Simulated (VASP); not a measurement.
# YbO (P-6m2) in VASP: further runs

The runs below take YbO through single point, relaxation of cell and atoms, relaxation of shape and atoms at fixed volume, with PBEsol.

All numbers are computed with VASP 6.6.1; they aren't measurements. Logs are shortened: lines on timing, memory, paths and dates and some standing lists are left out, and cuts for length are marked.

## 1. The cell of the first run

The structure is hexagonal, space group P-6m2 (No. 187). Conventional cell: a = 3.248 Å, b = 3.248 Å, c = 2.985 Å, α = 90.00°, β = 90.00°, γ = 120.00°. Yb (site symmetry -6m2) has 6 O at 2.40 Å and 2 Yb at 2.98 Å within 3.2 Å. Within 3.2 Å of O (site symmetry -6m2) lie 6 Yb at 2.40 Å and 2 O at 2.98 Å.

## 2. Single point, PBEsol

Contents of INCAR:

```
SYSTEM = YbO
ALGO     = Normal         ! electronic algorithm
EDIFF    = 1E-6           ! SCF threshold, eV
ENCUT    = 520            ! plane-wave cutoff, eV
GGA      = PS             ! functional
ISIF     = 2              ! what is computed and relaxed
ISMEAR   = 0              ! smearing method
LASPH    = .TRUE.         ! aspherical terms in the spheres
LCHARG   = .FALSE.        ! write CHGCAR
LREAL    = .FALSE.        ! projectors in reciprocal space
LWAVE    = .FALSE.        ! write WAVECAR
NBANDS   = 22             ! bands
NELM     = 100            ! most SCF steps
PREC     = Accurate       ! precision mode
SIGMA    = 0.05           ! smearing width, eV
```

Contents of KPOINTS:

```
k-points
0
G
  12 12 10
  0 0 0
```

Contents of POSCAR:

```
YbO
1.0
    3.2480032795      0.0000000000      0.0000000000
   -1.6240016397      2.8128533516      0.0000000000
    0.0000000000      0.0000000000      2.9847533672
Yb O
1 1
Direct
    0.0000000000      0.0000000000      0.0000000000
    0.6666666667      0.3333333333      0.5000000000
```

Potentials or basis: VASP PAW PBE potentials, release 64 (Yb, O).

The run is started by

```
cat potpaw_PBE.64/Yb/POTCAR potpaw_PBE.64/O/POTCAR > POTCAR
mpirun -np 1 vasp_std > vasp.out
```

OUTCAR:

```text
SYSTEM = YbO
   EDIFF = 1E-6
   ENCUT = 520
   GGA = PS
   ISIF = 2
   ISMEAR = 0
   LASPH = .TRUE.
   LREAL = .FALSE.
   NELM = 100
   PREC = Accurate

 ion  position               nearest neighbor table
   1  0.000  0.000  0.000-   2 2.40   2 2.40   2 2.40   2 2.40   2 2.40   2 2.40
   2  0.667  0.333  0.500-   1 2.40   1 2.40   1 2.40   1 2.40   1 2.40   1 2.40

  LATTYP: Found a hexagonal cell.
 ALAT       =     3.2480032795
 C/A-ratio  =     0.9189502320

  Lattice vectors:

 A1 = (   3.2480032795,   0.0000000000,   0.0000000000)
 A2 = (  -1.6240016397,   2.8128533516,   0.0000000000)
 A3 = (   0.0000000000,   0.0000000000,   2.9847533672)

Analysis of symmetry for initial positions (statically):
=====================================================================
 Subroutine PRICEL returns:
 Original cell was already a primitive cell.

 Routine SETGRP: Setting up the symmetry group for a
 hexagonal supercell.

 Subroutine GETGRP returns: Found 12 space group operations
 (whereof 12 operations were pure point group operations)
 out of a pool of 24 trial point group operations.

The static configuration has the point symmetry D_3h.

Analysis of symmetry for dynamics (positions and initial velocities):
=====================================================================
 Subroutine PRICEL returns:
 Original cell was already a primitive cell.

 Routine SETGRP: Setting up the symmetry group for a
 hexagonal supercell.

 Subroutine GETGRP returns: Found 12 space group operations
 (whereof 12 operations were pure point group operations)
 out of a pool of 24 trial point group operations.

The dynamic configuration has the point symmetry D_3h.

 Subroutine INISYM returns: Found 12 space group operations
 (whereof 12 operations are pure point group operations),
 and found     1 'primitive' translations

----------------------------------------------------------------------------------------

                                     Primitive cell

  volume of cell :      27.2692

  direct lattice vectors                    reciprocal lattice vectors
     3.248003279  0.000000000  0.000000000     0.307881463  0.177755445  0.000000000
    -1.624001640  2.812853352  0.000000000     0.000000000  0.355510891  0.000000000
     0.000000000  0.000000000  2.984753367     0.000000000  0.000000000  0.335036057

  length of vectors
     3.248003279  3.248003279  2.984753367     0.355510891  0.355510891  0.335036057

  position of ions in fractional coordinates (direct lattice)
     0.000000000  0.000000000  0.000000000
     0.666666667  0.333333333  0.500000000

  ion indices of the primitive-cell ions
   primitive index   ion index
                 1           1
                 2           2

----------------------------------------------------------------------------------------

 KPOINTS: k-points

Automatic generation of k-mesh.
 Grid dimensions read from file:
 generate k-points for:   12   12   10

 Generating k-lattice:

  Cartesian coordinates                     Fractional coordinates (reciprocal lattice)
     0.025656789  0.014812954  0.000000000     0.083333333  0.000000000  0.000000000
     0.000000000  0.029625908  0.000000000     0.000000000  0.083333333  0.000000000
     0.000000000  0.000000000  0.033503606     0.000000000  0.000000000  0.100000000

  Length of vectors
     0.029625908  0.029625908  0.033503606

  Shift w.r.t. Gamma in fractional coordinates (k-lattice)
     0.000000000  0.000000000  0.000000000

 Subroutine IBZKPT returns following result:
 ===========================================

 Found    114 irreducible k-points:

 Following reciprocal coordinates:
            Coordinates               Weight
  0.000000  0.000000  0.000000      1.000000
  0.083333 -0.000000  0.000000      6.000000
  0.166667 -0.000000  0.000000      6.000000
  0.250000  0.000000  0.000000      6.000000
  0.333333  0.000000  0.000000      6.000000
  0.416667  0.000000  0.000000      6.000000
[... 16 lines left out ...]
  0.250000  0.000000  0.100000     12.000000
  0.333333  0.000000  0.100000     12.000000
 [... further k-points ...]
   k-points           NKPTS =    114   k-points in BZ     NKDIM =    114   number of bands    NBANDS=     22
   number of dos      NEDOS =    301   number of ions     NIONS =      2
   total plane-waves  NPLWV =  13824
   dimension x,y,z NGX =    24 NGY =   24 NGZ =   24
   dimension x,y,z NGXF=    48 NGYF=   48 NGZF=   48
   ions per type =               1   1
   NGX,Y,Z   is equivalent  to a cutoff of  12.28, 12.28, 13.37 a.u.
   NGXF,Y,Z  is equivalent  to a cutoff of  24.57, 24.57, 26.74 a.u.
 SYSTEM =  YbO
   PREC   = accura    normal or accurate (medium, high low for compatibility)
   ISTART =      0    job   : 0-new  1-cont  2-samecut
   ICHARG =      2    charge: 1-file 2-atom 10-const
   ISPIN  =      1    spin polarized calculation?
   LNONCOLLINEAR =      F non collinear calculations
   LSORBIT =      F    spin-orbit coupling
   LASPH  =      T    aspherical Exc in radial PAW
   ENCUT  =  520.0 eV  38.22 Ry    6.18 a.u.   6.04  6.04  5.55*2*pi/ulx,y,z
   NELM   =    100;   NELMIN=  2; NELMDL= -5     # of ELM steps
   EDIFF  = 0.1E-05   stopping-criterion for ELM
   LREAL  =      F    real-space projection
   EDIFFG = 0.1E-04   stopping-criterion for IOM
   NSW    =      0    number of steps for IOM
   IBRION =     -1    ionic relax: 0-MD 1-quasi-New 2-CG
   NFREE  =      0    steps in history (QN), initial steepest desc. (CG)
   ISIF   =      2    stress and relaxation
   ISYM   =      2    0-nonsym 1-usesym 2-fastsym
   POTIM  = 0.5000    time-step for ionic-motion
   TEBEG  =    0.0;   TEEND  =   0.0 temperature during run
   PSTRESS=    0.0 pullay stress
   NELECT =      30.0000    total number of electrons
   NUPDOWN=      -1.0000    fix difference up-down
   EMIN   =  10.00;   EMAX   =-10.00  energy-range for DOS
   EFERMI =   0.00;   METHOD = LEGACY
   ISMEAR =     0;   SIGMA  =   0.05  broadening in eV -4-tet -1-fermi 0-gaus
   EFERMI_NEDOS =   21; number of points for ismear=-14 and -15
   IALGO  =     38    algorithm
   IMIX   =      4    mixing-type and parameters
     AMIX     =   0.40;   BMIX     =  1.00
     AMIX_MAG =   1.60;   BMIX_MAG =  1.00
  volume/ion in A,a.u.               =      13.63        92.01
  Fermi-wavevector in a.u.,A,eV,Ry     =   1.690018  3.193670 38.860413  2.856160
  Thomas-Fermi vector in A             =   2.772040
   LORBIT       =      0    0 simple, 1 ext, 2 COOP (PROOUT), +10 PAW based schemes
   GGA     = PS    functional components
   LHFCALC =     F    Hartree Fock is set to
   AEXX    =    0.0000 exact exchange contribution
   IVDW    =     0    specifies the selected vdW correction
   LEPSILON=     F    determine dielectric tensor
   LRPA    =     F    only Hartree local field effects (RPA)
 non-spin polarized calculation
 Gauss-broadening in eV      SIGMA  =   0.05
  energy-cutoff  :      520.00
  volume of cell :       27.27
 maximum number of plane-waves:       756
   NGX = 13   NGY = 13   NGZ = 11

 number of electron      30.0000002 magnetization

 Free energy of the ion-electron system (eV)
  ---------------------------------------------------
  ext. energy  EPLUGINS =         0.00000000
  ---------------------------------------------------
  free energy    TOTEN  =       -14.55621690 eV

  energy without entropy =      -14.55478517  energy(sigma->0) =      -14.55550104

 E-fermi :   4.6025     XC(G=0): -12.3464

 val. band max:        4.5918228978   @ k =   0.0000   0.0000   0.0000
 cond. band min:       4.6402373290   @ k =   0.1667  -0.0000   0.0000
 fundamental gap:      0.0484144311
 Fermi energy:         4.6025376420

 k-point     1 :       0.0000    0.0000    0.0000
  band No.  band energies     occupation
      1     -47.0144      2.00000
      2     -19.0565      2.00000
      3     -19.0565      2.00000
      4     -18.8254      2.00000
      5     -15.1218      2.00000
      6      -0.0908      2.00000
[... 14 lines left out ...]
     21      12.9109      0.00000
     22      17.2397      0.00000

 k-point     2 :       0.0833   -0.0000    0.0000
  band No.  band energies     occupation
      1     -47.0096      2.00000
      2     -19.1768      2.00000
      3     -19.0733      2.00000
      4     -18.8154      2.00000
      5     -15.0114      2.00000
      6      -0.3550      2.00000
[... 14 lines left out ...]
     21      12.8538      0.00000
     22      17.4857      0.00000

 k-point     3 :       0.1667   -0.0000    0.0000
  band No.  band energies     occupation
      1     -46.9963      2.00000
      2     -19.4762      2.00000
      3     -19.1189      2.00000
      4     -18.7880      2.00000
      5     -14.7402      2.00000
      6      -0.9000      2.00000
[... 14 lines left out ...]
     21      12.6774      0.00000
     22      17.7624      0.00000

 k-point     4 :       0.2500    0.0000    0.0000
  band No.  band energies     occupation
      1     -46.9781      2.00000
      2     -19.8349      2.00000
      3     -19.1804      2.00000
      4     -18.7502      2.00000
      5     -14.4218      2.00000
      6      -1.4279      2.00000
[... 14 lines left out ...]
     21      12.4029      0.00000
     22      17.6640      0.00000

 k-point     5 :       0.3333    0.0000    0.0000
  band No.  band energies     occupation
      1     -46.9598      2.00000
      2     -20.1534      2.00000
      3     -19.2410      2.00000
      4     -18.7122      2.00000
      5     -14.1454      2.00000
      6      -1.8185      2.00000
[... 417 lines left out ...]
 k-point    22 :       0.1667   -0.0000    0.1000
  band No.  band energies     occupation
      1     -46.9874      2.00000
      2     -19.4687      2.00000
      3     -19.1037      2.00000
      4     -18.9738      2.00000
      5     -14.6032      2.00000
      6      -0.8792      2.00000
[... 14 lines left out ...]
     21      12.6489      0.00000
     22      17.7263      0.00000

 k-point    23 :       0.2500    0.0000    0.1000
  band No.  band energies     occupation
      1     -46.9693      2.00000
      2     -19.8088      2.00000
      3     -19.1644      2.00000
      4     -18.9225      2.00000
      5     -14.3458      2.00000
      6      -1.3718      2.00000
[... 14 lines left out ...]
     21      12.5944      0.00000
     22      17.7356      0.00000

 k-point    24 :       0.3333    0.0000    0.1000
  band No.  band energies     occupation
      1     -46.9512      2.00000
      2     -20.1143      2.00000
      3     -19.2242      2.00000
      4     -18.8709      2.00000
      5     -14.1259      2.00000
      6      -1.7498      2.00000
[... 14 lines left out ...]
     21      12.6437      0.00000
     22      17.5398      0.00000

 [... further k-points ...]
[... 5 lines left out ...]
  --------------------------------------------------------------------------------------
  -------------------------------------------------------------------------------------
  Total       -0.0430329     -0.0430329     -0.0084079     -0.0000000      0.0000000      0.0000000
  in kB       -2.5283590     -2.5283590     -0.4939965     -0.0000000      0.0000000      0.0000000
  external PRESSURE =      -1.8502382 kB  Pullay stress =       0.0000000 kB

 VOLUME and BASIS-vectors are now :
 -----------------------------------------------------------------------------
  energy-cutoff  :      520.00
  volume of cell :       27.27
      direct lattice vectors                 reciprocal lattice vectors
     3.248003279  0.000000000  0.000000000     0.307881463  0.177755445  0.000000000
    -1.624001640  2.812853352  0.000000000     0.000000000  0.355510891  0.000000000
     0.000000000  0.000000000  2.984753367     0.000000000  0.000000000  0.335036057

 POSITION                                       TOTAL-FORCE (eV/Angst)
 -----------------------------------------------------------------------------------
      0.00000      0.00000      0.00000         0.000000     -0.000000      0.000000
      1.62400      0.93762      1.49238        -0.000000      0.000000      0.000000
 -----------------------------------------------------------------------------------
    total drift:                               -0.000000      0.000000      0.000000

  FREE ENERGIE OF THE ION-ELECTRON SYSTEM (eV)
  ---------------------------------------------------
  free  energy   TOTEN  =       -14.5562169031 eV

  energy  without entropy=      -14.5547851715  energy(sigma->0) =      -14.55550104
```

Wall time 35 s (1 thread of Intel Xeon 6975P-C (Granite Rapids), shared host); peak memory 0.21 GiB.

Results:

```yaml
Free_energy: -14.5562 eV
Pressure: -0.2 GPa
Band_gap_on_the_k_mesh: zero (filled and empty bands overlap)
```

Levels at points of the mesh, in eV from the Fermi level:
| k point | band 11 | band 12 | band 13 | band 14 | band 15 | band 16 | band 17 | band 18 | band 19 | band 20 |
| --- | --- | --- | --- | --- | --- | --- | --- | --- | --- | --- |
| (0.00, 0.00, 0.00) | -0.29 | -0.29 | -0.26 | -0.26 | -0.23 | -0.01 | 0.77 | 5.21 | 5.21 | 8.31 |
| (0.50, 0.00, 0.00) | -0.41 | -0.18 | -0.17 | -0.14 | -0.10 | -0.02 | 4.10 | 6.69 | 7.20 | 7.33 |
| (0.00, 0.00, 0.50) | -0.23 | -0.14 | -0.14 | -0.09 | -0.09 | 3.21 | 3.52 | 3.52 | 5.32 | 5.32 |
| (0.50, 0.00, 0.50) | -0.35 | -0.27 | -0.24 | -0.20 | -0.15 | 1.73 | 3.91 | 7.51 | 8.84 | 9.98 |

Caveat: the PAW data sets were made with another functional, which shifts forces and pressure a little; spin-orbit coupling is left out, which moves the levels of the heavy elements; without U or exact exchange the f levels are misplaced, which can shift volumes.

(Continued in part 2 of 3.)
